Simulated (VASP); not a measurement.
# B2Ru in VASP: further runs

The runs below take B2Ru through relaxation of cell and atoms, single point, with PBE.

Program: VASP 6.6.1. These are calculated values, not measurements. Logs are shortened: lines on timing, memory, paths and dates and some standing lists are left out, and cuts for length are marked.

## Step 1: The cell of the first run

The structure is tetragonal, space group P4/mmm (No. 123). The conventional cell has a = 2.831 Å, b = 2.831 Å, c = 3.429 Å, α = 90.00°, β = 90.00°, γ = 90.00°. Within 2.7 Å of B (site symmetry mmm) lie 4 B at 2.00 Å and 4 Ru at 2.22 Å. Ru (site symmetry 4/mmm) has 8 B at 2.22 Å and 4 Ru at 2.83 Å within 2.9 Å.

The cell was generated, and may not be a known phase.

## Step 2: Relaxation of cell and atoms, PBE

Contents of INCAR:

```
SYSTEM = B2Ru
  PREC = Accurate
  ENCUT = 500
  EDIFF = 1E-7
  ISMEAR = 0
  SIGMA = 0.1
  LREAL = .FALSE.
  LASPH = .TRUE.
  NELM = 120
  ALGO = Normal
  ISIF = 3
  LWAVE = .FALSE.
  LCHARG = .FALSE.
  GGA = PE
  IBRION = 2
  NSW = 90
  EDIFFG = -0.04
  GGA_COMPAT = .FALSE.
  NELMIN = 4
```

Contents of KPOINTS:

```
Automatic mesh
0
G
  6 6 6
  0 0 0
```

Contents of POSCAR:

```
B2Ru
1.0
    2.8314140289      0.0000000000      0.0000000000
    0.0000000000      2.8314140289      0.0000000000
    0.0000000000      0.0000000000      3.4292297364
B Ru
2 1
Direct
    0.5000000000      0.0000000000      0.0000000000
    0.0000000000      0.5000000000      0.0000000000
    0.0000000000      0.0000000000      0.5000000000
```

Potentials or basis: VASP PAW PBE potentials, release 64 (B, Ru_pv).

Command:

```console
$ cat potpaw_PBE.64/B/POTCAR potpaw_PBE.64/Ru_pv/POTCAR > POTCAR
$ mpirun -np 1 vasp_std > vasp.out
```

OUTCAR:

```text
SYSTEM = B2Ru
   PREC = Accurate
   ENCUT = 500
   EDIFF = 1E-7
   ISMEAR = 0
   LREAL = .FALSE.
   LASPH = .TRUE.
   NELM = 120
   ISIF = 3
   GGA = PE
   IBRION = 2
   NSW = 90
   EDIFFG = -0.04
   NELMIN = 4

 ion  position               nearest neighbor table
   1  0.500  0.000  0.000-   2 2.00   2 2.00   2 2.00   2 2.00   3 2.22   3 2.22   3 2.22   3 2.22

   2  0.000  0.500  0.000-   1 2.00   1 2.00   1 2.00   1 2.00   3 2.22   3 2.22   3 2.22   3 2.22

   3  0.000  0.000  0.500-   1 2.22   2 2.22   1 2.22   2 2.22   2 2.22   2 2.22   1 2.22   1 2.22

  LATTYP: Found a simple tetragonal cell.
 ALAT       =     2.8314140289
 C/A-ratio  =     1.2111368035

  Lattice vectors:

 A1 = (   2.8314140289,   0.0000000000,   0.0000000000)
 A2 = (   0.0000000000,   2.8314140289,   0.0000000000)
 A3 = (   0.0000000000,   0.0000000000,   3.4292297364)

Analysis of symmetry for initial positions (statically):
=====================================================================
 Subroutine PRICEL returns:
 Original cell was already a primitive cell.

 Routine SETGRP: Setting up the symmetry group for a
 simple tetragonal supercell.

 Subroutine GETGRP returns: Found 16 space group operations
 (whereof 16 operations were pure point group operations)
 out of a pool of 16 trial point group operations.

The static configuration has the point symmetry D_4h.

Analysis of symmetry for dynamics (positions and initial velocities):
=====================================================================
 Subroutine PRICEL returns:
 Original cell was already a primitive cell.

 Routine SETGRP: Setting up the symmetry group for a
 simple tetragonal supercell.

 Subroutine GETGRP returns: Found 16 space group operations
 (whereof 16 operations were pure point group operations)
 out of a pool of 16 trial point group operations.

The dynamic configuration has the point symmetry D_4h.

 Subroutine INISYM returns: Found 16 space group operations
 (whereof 16 operations are pure point group operations),
 and found     1 'primitive' translations

----------------------------------------------------------------------------------------

                                     Primitive cell

  volume of cell :      27.4918

  direct lattice vectors                    reciprocal lattice vectors
     2.831414029  0.000000000  0.000000000     0.353180421  0.000000000  0.000000000
     0.000000000  2.831414029  0.000000000     0.000000000  0.353180421  0.000000000
[... 102 lines left out ...]
   ISMEAR =     0;   SIGMA  =   0.10  broadening in eV -4-tet -1-fermi 0-gaus
   EFERMI_NEDOS =   21; number of points for ismear=-14 and -15
   IALGO  =     38    algorithm
   IMIX   =      4    mixing-type and parameters
     AMIX     =   0.40;   BMIX     =  1.00
     AMIX_MAG =   1.60;   BMIX_MAG =  1.00
  volume/ion in A,a.u.               =       9.16        61.84
  Fermi-wavevector in a.u.,A,eV,Ry     =   1.472370  2.782376 29.495721  2.167874
  Thomas-Fermi vector in A             =   2.587393
   LORBIT       =      0    0 simple, 1 ext, 2 COOP (PROOUT), +10 PAW based schemes
   GGA     = PE    functional components
   LHFCALC =     F    Hartree Fock is set to
   AEXX    =    0.0000 exact exchange contribution
   IVDW    =     0    specifies the selected vdW correction
   LEPSILON=     F    determine dielectric tensor
   LRPA    =     F    only Hartree local field effects (RPA)
 conjugate gradient relaxation of ions
 non-spin polarized calculation
 Gauss-broadening in eV      SIGMA  =   0.10
  energy-cutoff  :      500.00
  volume of cell :       27.49
 maximum number of plane-waves:       716
 NGX is ok and might be reduce to    24
   NGX = 11   NGY = 11   NGZ = 13

--------------------------------------- Ionic step        1  -------------------------------------------

 number of electron      19.9999997 magnetization

 Free energy of the ion-electron system (eV)
  ---------------------------------------------------
  ext. energy  EPLUGINS =         0.00000000
  ---------------------------------------------------
  free energy    TOTEN  =       -21.82466408 eV

  energy without entropy =      -21.81441216  energy(sigma->0) =      -21.81953812

------------------------ aborting loop because EDIFF is reached ----------------------------------------

  FORCE on cell =-STRESS in cart. coord.  units (eV):
  Direction    XX          YY          ZZ          XY          YZ          ZX
  --------------------------------------------------------------------------------------
  -------------------------------------------------------------------------------------
  Total       -0.1596755     -0.1596755      0.7693648      0.0000000      0.0000000      0.0000000
  in kB       -9.3056236     -9.3056236     44.8373105      0.0000000      0.0000000      0.0000000
  external PRESSURE =       8.7420211 kB  Pullay stress =       0.0000000 kB
[... 61 lines left out ...]
--------------------------------------- Ionic step        3  -------------------------------------------

 number of electron      19.9999994 magnetization

 E-fermi :   9.9338     XC(G=0): -13.0342

 val. band max:        9.9309930397   @ k =   0.3333   0.1667   0.0000
 cond. band min:       9.9905497625   @ k =   0.3333   0.1667   0.1667
 fundamental gap:      0.0595567227
 Fermi energy:         9.9338341671

 k-point     1 :       0.0000    0.0000    0.0000
  band No.  band energies     occupation
      1     -33.3545      2.00000
      2     -32.9039      2.00000
      3     -32.9039      2.00000
      4      -3.7485      2.00000
      5       4.8703      2.00000
      6       5.1990      2.00000
      7       7.1700      2.00000
      8       8.4900      2.00000
      9       8.4900      2.00000
     10       8.7021      2.00000
     11       8.7021      2.00000
     12      10.0654      0.06271
     13      15.6085      0.00000
     14      16.7385      0.00000
[... 464 lines left out ...]
--------------------------------------- Ionic step        5  -------------------------------------------

 number of electron      19.9999993 magnetization

 Free energy of the ion-electron system (eV)
  ---------------------------------------------------
  ext. energy  EPLUGINS =         0.00000000
  ---------------------------------------------------
  free energy    TOTEN  =       -21.83055338 eV

  energy without entropy =      -21.81975216  energy(sigma->0) =      -21.82515277

 E-fermi :  10.0319     XC(G=0): -13.0765

 val. band max:        9.9834829856   @ k =   0.5000   0.3333   0.3333
 cond. band min:      10.0354500237   @ k =   0.3333   0.0000   0.0000
 fundamental gap:      0.0519670382
 Fermi energy:        10.0319449228

 k-point     1 :       0.0000    0.0000    0.0000
  band No.  band energies     occupation
      1     -33.2566      2.00000
      2     -32.7917      2.00000
      3     -32.7917      2.00000
      4      -3.7218      2.00000
      5       4.9541      2.00000
      6       5.2592      2.00000
      7       7.1833      2.00000
      8       8.6107      2.00000
      9       8.6107      2.00000
     10       8.8191      2.00000
     11       8.8191      2.00000
     12      10.2161      0.00920
     13      15.7731      0.00000
     14      16.8010      0.00000
[... 421 lines left out ...]
  FREE ENERGIE OF THE ION-ELECTRON SYSTEM (eV)
  ---------------------------------------------------
  free  energy   TOTEN  =       -21.8305533795 eV

  energy  without entropy=      -21.8197521622  energy(sigma->0) =      -21.82515277

 reached required accuracy - stopping structural energy minimisation
```

OSZICAR:

```text
N       E                     dE             d eps       ncg     rms          rms(c)
DAV:   1     0.134134645805E+03    0.13413E+03   -0.11802E+04  1120   0.141E+03
DAV:   2    -0.206005525145E+02   -0.15474E+03   -0.15184E+03  1246   0.369E+02
DAV:   3    -0.245262818884E+02   -0.39257E+01   -0.38494E+01  1424   0.562E+01
[... 46 lines left out ...]
DAV:   3    -0.218306064613E+02    0.14212E-02   -0.51565E-03  1228   0.680E-01    0.598E-02
DAV:   4    -0.218305519617E+02    0.54500E-04   -0.46244E-04  1356   0.170E-01    0.307E-02
DAV:   5    -0.218305546642E+02   -0.27026E-05   -0.22592E-05  1210   0.376E-02    0.145E-02
DAV:   6    -0.218305532025E+02    0.14617E-05   -0.75518E-06  1344   0.190E-02    0.254E-03
DAV:   7    -0.218305533581E+02   -0.15552E-06   -0.25808E-07  1196   0.386E-03    0.161E-03
DAV:   8    -0.218305533795E+02   -0.21447E-07   -0.13225E-08   584   0.107E-03
   5 F= -.21830553E+02 E0= -.21825153E+02  d E =-.168622E-02
```

CONTCAR:

```text
B2Ru
   1.00000000000000
     2.8112153875060057    0.0000000000000000   -0.0000000000000000
     0.0000000000000000    2.8112153875060057    0.0000000000000000
     0.0000000000000000    0.0000000000000000    3.4718271734256763
  B               Ru
     2     1
Direct
     0.5000000000000000    0.0000000000000000    1.0000000000000000
     0.0000000000000000    0.5000000000000000    0.0000000000000000
     0.0000000000000000    0.0000000000000000    0.5000000000000000

  0.00000000E+00  0.00000000E+00  0.00000000E+00
  0.00000000E+00  0.00000000E+00  0.00000000E+00
  0.00000000E+00  0.00000000E+00  0.00000000E+00
```

Run time: 45 s. Hardware: 1 thread of Intel Xeon 8481C, shared host; peak memory 0.15 GiB.

What came out:

```yaml
Free_energy: -21.8306 eV
Relaxed_volume: 9.15 Å³/atom
Relaxed_cell: a = 2.811 Å, b = 2.811 Å, c = 3.472 Å, α = 90.00°, β = 90.00°, γ = 90.00°
Space_group_after_relaxing_to_0.1_Å: P4/mmm (No. 123)
Energy_gained_by_relaxing: 2.0 meV/atom
Ionic_steps: 5
Pressure_after_relaxing: 0.0 GPa
Band_gap_on_the_k_mesh: zero (bands 10 and 11 overlap by 2.34 eV)
```

The path:
```tsv
step	energy change (eV)	largest force (eV/Å)	pressure (GPa)	volume (Å³)
1	0.0000	0.0000	0.87	27.49
2	-0.0040	0.0000	-2.23	27.69
3	-0.0042	0.0000	-1.70	27.65
4	-0.0057	0.0000	0.61	27.36
5	-0.0059	0.0000	0.01	27.44
```

Final structure:
```yaml
crystal:
  lattice:
    - [2.81122, 0.00000, 0.00000]
    - [0.00000, 2.81122, 0.00000]
    - [0.00000, 0.00000, 3.47183]
  atoms:
    - { symbol: B, position: [0.50000, 0.00000, 0.00000] }
    - { symbol: B, position: [0.00000, 0.50000, 0.00000] }
    - { symbol: Ru, position: [0.00000, 0.00000, 0.50000] }
```

Caveat: the k points lie up to 0.37 Å⁻¹ apart in the final cell, too coarse for converged energies and pressures of a metal.

## Step 3: Single point, PBE

Contents of INCAR:

```
SYSTEM = B2Ru
PREC = Accurate
ENCUT = 500
EDIFF = 1E-6
ISMEAR = 0
SIGMA = 0.1
LREAL = .False.
LASPH = .True.
NELM = 120
ALGO = Normal
ISIF = 2
LWAVE = .False.
LCHARG = .True.
GGA = PE
LELF = .True.
LVHAR = .True.
NBANDS = 17
GGA_COMPAT = .False.
```

Contents of KPOINTS:

```
regular mesh
0
Gamma
  6 6 4
  0 0 0
```

Contents of POSCAR:

```
B2Ru
1.0
    2.8314140289      0.0000000000      0.0000000000
    0.0000000000      2.8314140289      0.0000000000
    0.0000000000      0.0000000000      3.4292297364
B Ru
2 1
Direct
    0.5000000000      0.0000000000      0.0151676621
    0.0000000000      0.5000000000      0.0151676621
    0.0000000000      0.0000000000      0.5154011458
```

Potentials or basis: VASP PAW PBE potentials, release 64 (B, Ru_pv).

Command:

```console
$ cat potpaw_PBE.64/B/POTCAR potpaw_PBE.64/Ru_pv/POTCAR > POTCAR
$ mpirun -np 1 vasp_std > vasp.out
```

OUTCAR:

```text
SYSTEM = B2Ru
   PREC = Accurate
   ENCUT = 500
   EDIFF = 1E-6
   ISMEAR = 0
   LREAL = .False.
   LASPH = .True.
   NELM = 120
   ISIF = 2
   GGA = PE

 ion  position               nearest neighbor table
   1  0.500  0.000  0.015-   2 2.00   2 2.00   2 2.00   2 2.00   3 2.22   3 2.22   3 2.22   3 2.22

   2  0.000  0.500  0.015-   1 2.00   1 2.00   1 2.00   1 2.00   3 2.22   3 2.22   3 2.22   3 2.22

   3  0.000  0.000  0.515-   1 2.22   2 2.22   2 2.22   1 2.22   1 2.22   2 2.22   2 2.22   1 2.22

  LATTYP: Found a simple tetragonal cell.
 ALAT       =     2.8314140289
 C/A-ratio  =     1.2111368035

  Lattice vectors:

 A1 = (   2.8314140289,   0.0000000000,   0.0000000000)
 A2 = (   0.0000000000,   2.8314140289,   0.0000000000)
 A3 = (   0.0000000000,   0.0000000000,   3.4292297364)

Analysis of symmetry for initial positions (statically):
=====================================================================
 Subroutine PRICEL returns:
 Original cell was already a primitive cell.

 Routine SETGRP: Setting up the symmetry group for a
 simple tetragonal supercell.

 Subroutine GETGRP returns: Found  8 space group operations
 (whereof  8 operations were pure point group operations)
 out of a pool of 16 trial point group operations.

The static configuration has the point symmetry C_4v.

Analysis of symmetry for dynamics (positions and initial velocities):
=====================================================================
 Subroutine PRICEL returns:
 Original cell was already a primitive cell.

 Routine SETGRP: Setting up the symmetry group for a
 simple tetragonal supercell.

 Subroutine GETGRP returns: Found  8 space group operations
 (whereof  8 operations were pure point group operations)
 out of a pool of 16 trial point group operations.

The dynamic configuration has the point symmetry C_4v.

 Subroutine INISYM returns: Found  8 space group operations
 (whereof  8 operations are pure point group operations),
 and found     1 'primitive' translations

[... 119 lines left out ...]
  Thomas-Fermi vector in A             =   2.587393
   LORBIT       =      0    0 simple, 1 ext, 2 COOP (PROOUT), +10 PAW based schemes
   GGA     = PE    functional components
   LHFCALC =     F    Hartree Fock is set to
   AEXX    =    0.0000 exact exchange contribution
   IVDW    =     0    specifies the selected vdW correction
   LEPSILON=     F    determine dielectric tensor
   LRPA    =     F    only Hartree local field effects (RPA)
 non-spin polarized calculation
 Gauss-broadening in eV      SIGMA  =   0.10
  energy-cutoff  :      500.00
  volume of cell :       27.49
 maximum number of plane-waves:       716
 NGX is ok and might be reduce to    24
   NGX = 11   NGY = 11   NGZ = 13

 number of electron      19.9999997 magnetization

 Free energy of the ion-electron system (eV)
  ---------------------------------------------------
  ext. energy  EPLUGINS =         0.00000000
  ---------------------------------------------------
  free energy    TOTEN  =       -21.88513991 eV

  energy without entropy =      -21.87791501  energy(sigma->0) =      -21.88152746

 E-fermi :   9.9884     XC(G=0): -13.0625

 val. band max:        9.9756619988   @ k =   0.3333   0.1667   0.0000
 cond. band min:      10.0674040060   @ k =   0.3333   0.3333   0.0000
 fundamental gap:      0.0917420072
 Fermi energy:         9.9884271770

 k-point     1 :       0.0000    0.0000    0.0000
  band No.  band energies     occupation
      1     -33.3473      2.00000
      2     -32.8653      2.00000
      3     -32.8653      2.00000
      4      -3.6914      2.00000
      5       4.8744      2.00000
      6       5.2114      2.00000
[... 457 lines left out ...]
      4      -0.2975      2.00000
      5       1.5755      2.00000
      6       4.6288      2.00000
[... 9 lines left out ...]
     16      20.4592      0.00000
     17      20.5240      0.00000

 [... further k-points ...]

------------------------ aborting loop because EDIFF is reached ----------------------------------------

  FORCE on cell =-STRESS in cart. coord.  units (eV):
  Direction    XX          YY          ZZ          XY          YZ          ZX
  --------------------------------------------------------------------------------------
  -------------------------------------------------------------------------------------
  Total       -0.0466027     -0.0466027      0.0044274      0.0000000     -0.0000000      0.0000000
  in kB       -2.7159304     -2.7159304      0.2580205      0.0000000     -0.0000000      0.0000000
  external PRESSURE =      -1.7246134 kB  Pullay stress =       0.0000000 kB

 VOLUME and BASIS-vectors are now :
 -----------------------------------------------------------------------------
  energy-cutoff  :      500.00
  volume of cell :       27.49
      direct lattice vectors                 reciprocal lattice vectors
     2.831414029  0.000000000  0.000000000     0.353180421  0.000000000  0.000000000
     0.000000000  2.831414029  0.000000000     0.000000000  0.353180421  0.000000000
     0.000000000  0.000000000  3.429229736     0.000000000  0.000000000  0.291610676

 POSITION                                       TOTAL-FORCE (eV/Angst)
 -----------------------------------------------------------------------------------
      1.41571      0.00000      0.05201        -0.000000      0.000000      0.005862
      0.00000      1.41571      0.05201        -0.000000     -0.000000      0.005862
      0.00000      0.00000      1.76743         0.000000      0.000000     -0.011725
 -----------------------------------------------------------------------------------
    total drift:                                0.000000     -0.000000     -0.000166

  FREE ENERGIE OF THE ION-ELECTRON SYSTEM (eV)
  ---------------------------------------------------
  free  energy   TOTEN  =       -21.8851399069 eV

  energy  without entropy=      -21.8779150124  energy(sigma->0) =      -21.88152746
```

OSZICAR:

```text
N       E                     dE             d eps       ncg     rms          rms(c)
DAV:   1     0.131118430056E+03    0.13112E+03   -0.11473E+04  1028   0.115E+03
DAV:   2    -0.213891972237E+02   -0.15251E+03   -0.14836E+03  1158   0.326E+02
DAV:   3    -0.245744719863E+02   -0.31853E+01   -0.31604E+01  1261   0.467E+01
DAV:   4    -0.245965632931E+02   -0.22091E-01   -0.22076E-01  1253   0.373E+00
DAV:   5    -0.245968623760E+02   -0.29908E-03   -0.29907E-03  1282   0.405E-01    0.238E+01
DAV:   6    -0.234721673696E+02    0.11247E+01   -0.26455E+01  1180   0.412E+01    0.883E+00
DAV:   7    -0.219043475397E+02    0.15678E+01   -0.63887E+00  1096   0.225E+01    0.440E+00
DAV:   8    -0.218880286180E+02    0.16319E-01   -0.11935E-01  1214   0.250E+00    0.178E+00
DAV:   9    -0.218851786445E+02    0.28500E-02   -0.13307E-02  1394   0.908E-01    0.167E-01
DAV:  10    -0.218851285570E+02    0.50087E-04   -0.11848E-03  1164   0.326E-01    0.760E-02
DAV:  11    -0.218851418899E+02   -0.13333E-04   -0.52048E-05  1375   0.552E-02    0.120E-02
DAV:  12    -0.218851403642E+02    0.15257E-05   -0.18351E-06  1167   0.100E-02    0.597E-03
DAV:  13    -0.218851399069E+02    0.45724E-06   -0.59685E-07  1000   0.741E-03
   1 F= -.21885140E+02 E0= -.21881527E+02  d E =-.722489E-02
```

stdout:

```text
POSCAR found type information on POSCAR B Ru
 POSCAR found :  2 types and       3 ions
 scaLAPACK will be used
 LDA part: xc-table for (Slater+PW92), standard interpolation
 POSCAR, INCAR and KPOINTS ok, starting setup
 FFT: planning ... GRIDC
 FFT: planning ... GRID_SOFT
 FFT: planning ... GRID
 WAVECAR not read
 entering main loop
```

Run time: 11 s. Hardware: 1 thread of Intel Xeon (Emerald Rapids), shared host; peak memory 0.15 GiB.

What came out:

```yaml
Free_energy: -21.8851 eV
Pressure: -0.2 GPa
Largest_force: 0.012 eV/Å
Band_gap_on_the_k_mesh: zero (bands 10 and 11 overlap by 2.28 eV)
```

Forces in eV/Å, atoms in the order of the input:
```
B    0.000  0.000  0.006
B    0.000  0.000  0.006
Ru   0.000  0.000 -0.012
```

Stress tensor (GPa, compression positive):
```
-0.27  0.00  0.00
 0.00 -0.27  0.00
 0.00  0.00  0.03
```

Caveat: the k points lie up to 0.46 Å⁻¹ apart, too coarse for converged energies and pressures of a metal.

(Part 1 of 2 ends here.)

The gap in the log of VASP goes by the Fermi energy; the results here count the filled bands.